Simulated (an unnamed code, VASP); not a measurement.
# Cross-check of TeWSe between VASP and the unnamed code, part 2 of 3

One calculation is typed for both programs; each brings its own data sets. How far apart do they land? The cell is taken from a series of runs on this material, whose earlier steps may have relaxed, scaled, displaced or heated it; both programs get it as it stands.

VASP 6.6.1 and the unnamed code.

So far: The starting structure; VASP: zone-centre phonons, PBEsol, pair 1.

**3. The unnamed code: zone-centre phonons, PBEsol, pair 1**

Level of this step: the unnamed code beside VASP: Kohn-Sham DFT, plane waves, PBEsol (unnamed code).

The unnamed code runs on its PAW soft_1 files.

The same cell, functional and mesh now go to the unnamed code, which takes its cutoff from its data sets.

input.yaml reads:

```yaml
crystal:
  lattice:
    - [3.3813300381, 0.0, 0.0]
    - [-1.690665019, 2.8990345345, 0.0]
    - [0.0, 0.0, 30.4]
  atoms:
    - { symbol: W, position: [0.3328073474, 0.6656146948, 0.3305980535] }
    - { symbol: Se, position: [0.6669462778, 0.3338925557, 0.3840566608] }
    - { symbol: Te, position: [0.6669130414, 0.3338260829, 0.2688979172] }
  periodic: [true, true, false]
kpoints:
  mp_grid: { grid: [9, 9, 1] }
hamiltonian:
  xc: pbesol
  pseudopotentials: { kind: paw, paw: { folder: soft_1 }, xc_functional: pbe }
scf:
  occupations: { method: fixed }
output:
  eigenvalues: true
phonons:
  method: dfpt
```

Command:

```bash
> dft run input.yaml --threads 4 --pin off --max-ram 16384MiB --backend cpu --events-out ev --progress --plain --runs-dir out
```

Numbers of over 12 decimals in the logs are rounded to 6 here.

Output:

```text
zone centre: on kpoints.mp_grid the ground state, and the responses unless they are solved on pairs of k-points, stand on 25 of the mesh's 81 k-points, reduced under 2 symmetry operations, with k and −k counted as one. Each operation leaves every solved displacement unchanged or reverses it
Engine: dft, aarch64-unknown-linux-gnu
Pseudopotentials: kind: paw
Pseudopotential: W, paw, valence charge 14, recommended cutoff 420 eV (normal), soft_1/W.paw
Pseudopotential: Se, paw, valence charge 16, recommended cutoff 420 eV (normal), soft_1/Se.paw
Pseudopotential: Te, paw, valence charge 16, recommended cutoff 420 eV (normal), soft_1/Te.paw
Functional definition: PBEsol
  exchange = pbesol_x
  correlation = pbesol_c
Crystal: 3 atoms, lattice volume = 297.999 Å³
Basis set: ecut = 420 eV, 5881 PW (Γ), exchange–correlation on 48×48×432 points (8 copies of the dense FFT grid, shifted against one another)
Bands: 28, of which v1, the nominal top of the filled ones, is band 23 counted from 1 (22 counted from 0)
Symmetry: 2 space group operations
k-points: 25 of 81 (time reversal used)
Non-local potential: W, projectors of the file, l = 0: 3, l = 1: 2, l = 2: 2, l = 3: 1
Non-local potential: Se, projectors of the file, l = 0: 2, l = 1: 2, l = 2: 3, l = 3: 1
Non-local potential: Te, projectors of the file, l = 0: 2, l = 1: 2, l = 2: 2, l = 3: 1
PAW form: soft (Blöchl's): semilocal exchange-correlation on the pseudo side does not see the compensation charge
PAW frozen core: W, regenerated for the run's functional, and the local potential with it (the file was generated under x = pbe(κ = 0.804, μ = 0.219515), c = pbe(β = 0.066725))
PAW frozen core: Se, regenerated for the run's functional, and the local potential with it (the file was generated under x = pbe(κ = 0.804, μ = 0.219515), c = pbe(β = 0.066725))
PAW frozen core: Te, regenerated for the run's functional, and the local potential with it (the file was generated under x = pbe(κ = 0.804, μ = 0.219515), c = pbe(β = 0.066725))
PAW one-centre angular grid: W, 590 points (default); XC on 64 Gauss nodes
PAW one-centre angular grid: Se, 590 points (default); XC on 64 Gauss nodes
PAW one-centre angular grid: Te, 590 points (default); XC on 64 Gauss nodes
Initial density: superposition of atomic densities (neutral atoms: chi_scale 0, normalization atom)
Initial wavefunctions: pseudopotential atomic-orbital guess
Functional: x = pbesol(κ = 0.804, μ = 0.123457), c = pbesol(β = 0.046)
SCF iter   1: F=—  HF=-22584.737418 eV  |F-HF|=—  |Δ(HF+E_count)|=         —  Δρ=1.50e-2  dr2=2.63e0  ethr=3.10e-3  ⟨swp⟩=7.4  Hψ=3523  notcnv=0  defer=72
preconditioner: auto → Resta (q_TF=auto, 1.998 Å⁻¹)  ε∞=2.2  [insulator: Δε(μ)=1.365 eV  Ē_g=8.499 eV  n_scr=18 (ndim 8)  ℏωp=9.1 eV  f_vac=0.750  ε∞_Penn≈2.2  vacuum switching on, ρ_ref=5.2e-3 e/Å³]
SCF iter   2: F=—  HF=-22584.715385 eV  |F-HF|=—  |Δ(HF+E_count)|=   2.20e-2  Δρ=1.42e-2  dr2=4.59e0  ethr=3.10e-3  ⟨swp⟩=5.6  Hψ=1705  notcnv=0  defer=64
SCF iter   3: F=—  HF=-22584.333280 eV  |F-HF|=—  |Δ(HF+E_count)|=   3.82e-1  Δρ=6.92e-3  dr2=4.89e-1  ethr=3.10e-3  ⟨swp⟩=4.5  Hψ=1445  notcnv=0  defer=72
SCF iter   4: F=—  HF=-22584.287254 eV  |F-HF|=—  |Δ(HF+E_count)|=   4.60e-2  Δρ=3.50e-3  dr2=1.17e-1  ethr=1.06e-3  ⟨swp⟩=3.4  Hψ=1122  notcnv=0  defer=75
SCF iter   5: F=—  HF=-22584.272856 eV  |F-HF|=—  |Δ(HF+E_count)|=   1.44e-2  Δρ=1.37e-3  dr2=4.27e-3  ethr=2.54e-4  ⟨swp⟩=3.1  Hψ=1103  notcnv=0  defer=75
SCF iter   6: F=—  HF=-22584.273074 eV  |F-HF|=—  |Δ(HF+E_count)|=   2.18e-4  Δρ=4.61e-4  dr2=8.76e-4  ethr=9.28e-6  ⟨swp⟩=4.2  Hψ=1587  notcnv=0  defer=75
SCF iter   7: F=—  HF=-22584.273142 eV  |F-HF|=—  |Δ(HF+E_count)|=   6.82e-5  Δρ=1.32e-4  dr2=5.62e-5  ethr=1.90e-6  ⟨swp⟩=3.6  Hψ=1249  notcnv=0  defer=75
SCF iter   8: F=—  HF=-22584.273171 eV  |F-HF|=—  |Δ(HF+E_count)|=   2.94e-5  Δρ=3.95e-5  dr2=5.39e-6  ethr=1.22e-7  ⟨swp⟩=3.7  Hψ=1408  notcnv=0  defer=73
SCF iter   9: F=—  HF=-22584.273176 eV  |F-HF|=—  |Δ(HF+E_count)|=   4.91e-6  Δρ=8.28e-6  dr2=2.88e-7  ethr=1.17e-8  ⟨swp⟩=3.6  Hψ=1303  notcnv=0  defer=72
SCF iter  10: F=—  HF=-22584.273166 eV  |F-HF|=—  |Δ(HF+E_count)|=   9.77e-6  Δρ=2.22e-6  dr2=2.14e-8  ethr=6.27e-10  ⟨swp⟩=3.6  Hψ=1536  notcnv=0  defer=72
SCF iter  11: F=—  HF=-22584.273166 eV  |F-HF|=—  |Δ(HF+E_count)|=   2.57e-8  Δρ=5.24e-7  dr2=1.72e-9  ethr=4.65e-11  ⟨swp⟩=4.2  Hψ=1614  notcnv=0  defer=72
SCF iter  12: F=—  HF=-22584.273166 eV  |F-HF|=—  |Δ(HF+E_count)|=   3.61e-9  Δρ=1.78e-7  dr2=3.25e-10  ethr=3.74e-12  ⟨swp⟩=3.0  Hψ=1373  notcnv=0  defer=72
SCF iter  13: F=—  HF=-22584.273166 eV  |F-HF|=—  |Δ(HF+E_count)|=  4.95e-10  Δρ=1.00e-7  dr2=1.07e-10  ethr=1.00e-12  ⟨swp⟩=27.7  Hψ=7641  notcnv=0
SCF iter  14: F=-22584.273166 eV  HF=-22584.273166 eV  |F-HF|=9.82e-11  |Δ(HF+E_count)|=  1.46e-11  Δρ=2.87e-8  dr2=3.80e-12  ethr=1.00e-12  ⟨swp⟩=9.0  Hψ=3723  notcnv=0
SCF 1 converged in 14 iterations: F = -22584.273166 eV  dr2 = 3.80e-12
  greatest PAW one-centre occupation: 1.000 electrons in one spin orbital (limit 2), on the Se atom at site 1 (counted from 0), in its partial waves of l = 2
DFPT response loops at Γ: preconditioner auto → none (the input reference at scf.mixing.eps_inf says where Resta's filter doesn't serve); β = 0.50; Broyden in place of MSR1
SCF converged after 14 iterations
Free energy (F): -22584.273166 eV
Harris-Foulkes:  -22584.273166 eV  (|F-HF|=9.82e-11)
Internal energy: -22584.273166 eV  (E = F + TS)
E sigma→0 (E₀):  -22584.273166 eV
Fermi energy:    -4.979689 eV
--- Per-component energies (eV) ---
  E_band       = -1532.690841
  E_kinetic    = 708.053129
  E_local      = -118400.532505  (includes V_loc(G=0)·N_el)
  E_nonlocal   = -305.790293
  E_hartree    = 58820.817810
  E_xc         = -472.743917
  E_vxc        = -424.403214  (∫ρ·V_xc dr)
  E_paw        = -15132.253423  (= ΣΔE_a)
  E_vpaw       = -751.653315  (= ΣTr[D̂ρ^β])
  E_aug_tail   = -0.000125  (compensation charges beyond the density's cutoff)
  E_ewald      = 52196.571037
  E_core_change = 1.605121  (= ΣΔE_core)
  E_smearing   = -0.000000  (= −TS)
  E_closure    = 0.000000  (closes the sum)
  Σ components = -22584.273166   (vs F -22584.273166, Δ=0.00e0)
--- Band table (eV; the first three rows and the last of 25) ---
  k-point 0: bands = [... 19 lower, -7.0663, -5.7583, -5.6766, -5.2950, -1.9668 (-1.9668°), -1.9002 (-1.9002°), -1.1251, -1.0185, ... 1 higher]
  k-point 1: bands = [... 19 lower, -7.0624, -5.9759, -5.9422, -5.2814, -2.3646, -1.9715 (-1.9715°), -1.9456 (-1.9456°), -1.2365, ... 1 higher]
  k-point 2: bands = [... 19 lower, -7.0829, -6.4790, -6.0930, -5.6394, -3.1182, -2.3717, -2.2572, -0.9839, ... 1 higher]
  k-point 24: bands = [... 19 lower, -8.2433, -7.6299, -6.5494, -5.3934, -3.3608, -2.5116, -2.1765, -0.7480, ... 1 higher]
  ° read free of the cell's end (the report's vacuum.weakly_bound_levels)
--- Phonons (Γ-DFPT): 9 representative perturbations + reference, on 25 of 81 k-points (Σ response iterations 38) ---
  k mesh reduced under 2 symmetry operations, with k and −k counted as one. Each operation leaves every solved displacement unchanged or reverses it
  ASR residual: 9.799e-5 → 0.000e0 eV/Å²; symmetrization residual: 5.914e-5 eV/Å²
  ASR residual per site (eV/Å²): 7.08e-5 4.27e-5 9.80e-5
  Γ frequencies (cm⁻¹): 0.00 0.00 0.00 139.85 140.28 202.69 226.35 227.68 284.38
  non-analytic LO–TO correction: not included (Born effective charges unavailable; polar crystals: no LO–TO splitting at Γ)
```

Run time: 69 s. Hardware: 4 threads of Arm Neoverse V1, shared host; peak memory 1.2 GiB.

**4. Differences**

Known differences besides the potentials themselves: fixed occupations in the unnamed code, narrow Gaussian smearing in VASP; the unnamed code cuts the interaction across the vacuum, VASP repeats the sheet without a dipole correction; the data sets hold 46 valence electrons in the unnamed code (on its PAW soft_1 files) and 18 in VASP; the cutoff is 420 eV in the unnamed code and 600 eV in VASP; the unnamed code makes its cores anew for this functional, VASP keeps those of its PBE data sets. Total energies have different zeros and are not compared.

The two programs side by side:

```tsv
quantity	unnamed code	VASP	difference
optical mode 1 (cm⁻¹)	139.8	139.8	+0.04 %
optical mode 2 (cm⁻¹)	140.3	140.2	+0.05 %
optical mode 3 (cm⁻¹)	202.7	203.9	-0.60 %
optical mode 4 (cm⁻¹)	226.3	226.6	-0.12 %
optical mode 5 (cm⁻¹)	227.7	227.9	-0.11 %
optical mode 6 (cm⁻¹)	284.4	285.0	-0.22 %
```

Modes are paired by rising frequency, not by their patterns, so a pair may set unlike modes beside each other; they are those without the splitting of longitudinal modes. Where the cell holds vacuum, a pressure given here is an average over it and none of the material.

**5. The unnamed code: zone-centre phonons, PBEsol, pair 2**

Second derivatives magnify differences that forces hide, and they need a tight electronic threshold.

The cell is taken from a series of runs on this material, whose earlier steps may have relaxed, scaled, displaced or heated it; both programs get it as it stands.

input.yaml, the sections that differ from step 3:

```yaml
crystal:
  lattice:
    - [3.3813300381, 0.0, 0.0]
    - [-1.690665019, 2.9283177116, 0.0]
    - [0.0, 0.0, 30.4]
  atoms:
    - { symbol: W, position: [0.3333333333, 0.6666666667, 0.3305881392] }
    - { symbol: Se, position: [0.6666666667, 0.3333333333, 0.3838372219] }
    - { symbol: Te, position: [0.6666666667, 0.3333333333, 0.2691272704] }
  periodic: [true, true, false]
# kpoints, hamiltonian, scf, output, phonons: as in step 3
```

Output:

```text
[...]
Crystal: 3 atoms, lattice volume = 301.009 Å³
Basis set: ecut = 420 eV, 5921 PW (Γ), exchange–correlation on 48×48×432 points (8 copies of the dense FFT grid, shifted against one another)
Bands: 28, of which v1, the nominal top of the filled ones, is band 23 counted from 1 (22 counted from 0)
Symmetry: 6 space group operations
k-points: 25 of 81 (irreducible under 2 space group operations, time reversal used)
[...]
k-point 24: bands = [... 19 lower, -8.2402, -7.6112, -6.5302, -5.4458, -3.3725, -2.5287, -2.2162, -0.7717, ... 1 higher]
  ° read free of the cell's end (the report's vacuum.weakly_bound_levels)
[...]
ASR residual: 1.027e-4 → 0.000e0 eV/Å²; symmetrization residual: 3.876e-5 eV/Å²
  ASR residual per site (eV/Å²): 7.46e-5 1.03e-4 1.84e-5
  Γ frequencies (cm⁻¹): 0.00 0.00 0.00 139.98 139.98 202.64 226.24 226.24 283.08
[...]
[key lines of the parts left out:]
SCF converged after 13 iterations
Free energy (F): -22584.276771 eV
Fermi energy:    -4.995228 eV
```

Run time: 46 s. Hardware: 4 threads of Arm Neoverse V1, shared host; peak memory 1.2 GiB.

**6. VASP: zone-centre phonons, PBEsol, pair 2**

The same cell, functional and mesh now go to VASP, with its own data sets.

INCAR reads:

```
SYSTEM = TeWSe
PREC = Accurate
ENCUT = 600
EDIFF = 1E-08
NELM = 120
ISMEAR = 0
SIGMA = 0.01
LREAL = .FALSE.
ALGO = Normal
GGA = PS
NBANDS = 15
LASPH = .TRUE.
LORBIT = 11
LWAVE = .FALSE.
LCHARG = .FALSE.
ISIF = 2
IBRION = 8
GGA_COMPAT = .FALSE.
EFERMI = MIDGAP
NELMDL = -8
KPAR = 2
```

POSCAR reads:

```
TeWSe
1.0
    3.3813300381      0.0000000000      0.0000000000
   -1.6906650190      2.9283177116      0.0000000000
    0.0000000000      0.0000000000     30.4000000000
W Se Te
1 1 1
Direct
    0.3333333333      0.6666666667      0.3305881392
    0.6666666666      0.3333333334      0.3838372219
    0.6666666666      0.3333333334      0.2691272704
```

KPOINTS reads:

```
Automatic mesh
0
Gamma
9 9 1
0 0 0
```

PAW data sets: W, Se and Te (PBE family, release 64).

Command:

```bash
> mpirun -np 2 vasp_std
```

Output:

```text
[banner, memory and clock lines left out]
running    2 mpi-ranks, on    1 nodes
[...]
[... a notice as in an earlier step ...]

 LDA part: xc-table for (Slater+PW92), standard interpolation
 POSCAR, INCAR and KPOINTS ok, starting setup
[...]
entering main loop
       N       E                     dE             d eps       ncg     rms          rms(c)
DAV:   1     0.130311946650E+03    0.13031E+03   -0.57662E+03   360   0.928E+02
DAV:   2    -0.703409861197E+01   -0.13735E+03   -0.12719E+03   619   0.150E+02
DAV:   3    -0.226523101509E+02   -0.15618E+02   -0.15468E+02   521   0.639E+01
DAV:   4    -0.230290432259E+02   -0.37673E+00   -0.37567E+00   466   0.127E+01
[...]
DAV:  31    -0.221110515126E+02   -0.16598E-07    0.62964E-10   362   0.437E-05    0.355E-05
DAV:  32    -0.221110515274E+02   -0.14845E-07    0.65327E-10   292   0.280E-05    0.299E-05
DAV:  33    -0.221110515284E+02   -0.93769E-09    0.72381E-10   362   0.173E-05
   1 F= -.22111052E+02 E0= -.22111052E+02  d E =0.000000E+00
[...]
RMM:  10    -0.354504860426E-01    0.28539E-07   -0.36966E-09  2278   0.123E-05    0.145E-05
RMM:  11    -0.354504661543E-01    0.19888E-07   -0.11884E-08  2213   0.611E-06    0.397E-06
RMM:  12    -0.354504634048E-01    0.27495E-08   -0.75421E-09  1981   0.211E-06    0.135E-06
 first order change of Fermi-energy   0.11904E-04
 force on displaced ion       3 direction 1 :  -7.346   0.000  -0.001
 Linear response progress:
  Degree of freedom:   6/  6
       N       E                     dE             d eps       ncg     rms          rms(c)
RMM:   1    -0.914598401429E-01   -0.91460E-01    0.51414E-02   848   0.111E+00
RMM:   2    -0.905688587417E-01    0.89098E-03   -0.23160E-03   581   0.297E-01    0.221E-01
RMM:   3    -0.903873767575E-01    0.18148E-03   -0.52491E-04   600   0.128E-01    0.190E-01
RMM:   4    -0.903707533136E-01    0.16623E-04   -0.21027E-04   609   0.642E-02    0.819E-02
[...]
RMM:  16    -0.903874981070E-01    0.79142E-08   -0.16387E-07   689   0.569E-05    0.966E-06
RMM:  17    -0.903875358355E-01   -0.37729E-07   -0.10243E-07   675   0.365E-05    0.988E-06
RMM:  18    -0.903875441449E-01   -0.83093E-08   -0.13458E-08   634   0.153E-05    0.427E-06
 first order change of Fermi-energy  -0.10198E+01
 force on displaced ion       3 direction 3 :  -0.000   0.000 -14.067
 Linear response finished
```

Hardware: 2 MPI ranks of AMD EPYC 7R43 (Zen 3), shared host.

OUTCAR, selected parts (step 6):

```text
  Total       -0.1203989     -0.1203989     -0.1228701     -0.0000000      0.0000000      0.0000000
  in kB       -0.6408463     -0.6408463     -0.6539995     -0.0000000      0.0000000      0.0000000
  external PRESSURE =      -0.6452307 kB  Pullay stress =       0.0000000 kB

 POSITION                                       TOTAL-FORCE (eV/Angst)
 -----------------------------------------------------------------------------------
     -0.00000      1.95221     10.04988         0.000000      0.000000     -0.011880
      1.69067      0.97611     11.66865        -0.000000      0.000000     -0.027199
      1.69067      0.97611      8.18147         0.000000     -0.000000      0.039079
 -----------------------------------------------------------------------------------
    total drift:                                0.000000     -0.000000      0.000046

[... 2 further parts left out ...]
```

**7. Comparison**

What differs besides the data sets and the points named for the pairs above, as far as they apply: the data sets hold 46 valence electrons in the unnamed code (on its PAW soft_1 files) and 18 in VASP. Total energies have different zeros and are not compared.

The two programs side by side:

```tsv
quantity	unnamed code	VASP	difference
optical mode 1 to 2 (cm⁻¹)	140.0	139.9	+0.07 %
optical mode 3 (cm⁻¹)	202.6	203.9	-0.59 %
optical mode 4 to 5 (cm⁻¹)	226.2	226.5	-0.12 %
optical mode 6 (cm⁻¹)	283.1	283.7	-0.21 %
```

Modes are paired by rising frequency, not by their patterns, so a pair may set unlike modes beside each other; they are those without the splitting of longitudinal modes. Where the cell holds vacuum, a pressure given here is an average over it and none of the material.

(Part 2 of 3 ends here.)

[Lines on the potential files, build, host, timing and source positions are cut from VASP's logs without a mark.]

[Logs are printed without paths, hosts, clocks, repeated set-up lines and the standing remarks that a program may print on its own settings, such as how far it seeks lower states.]

[Hosts, paths, dates, database ids (printed as entryN), source tags and the programs' standing remarks are cut or masked in the printed files.]

[VASP runs that did not converge can be left out without a line of their own.]
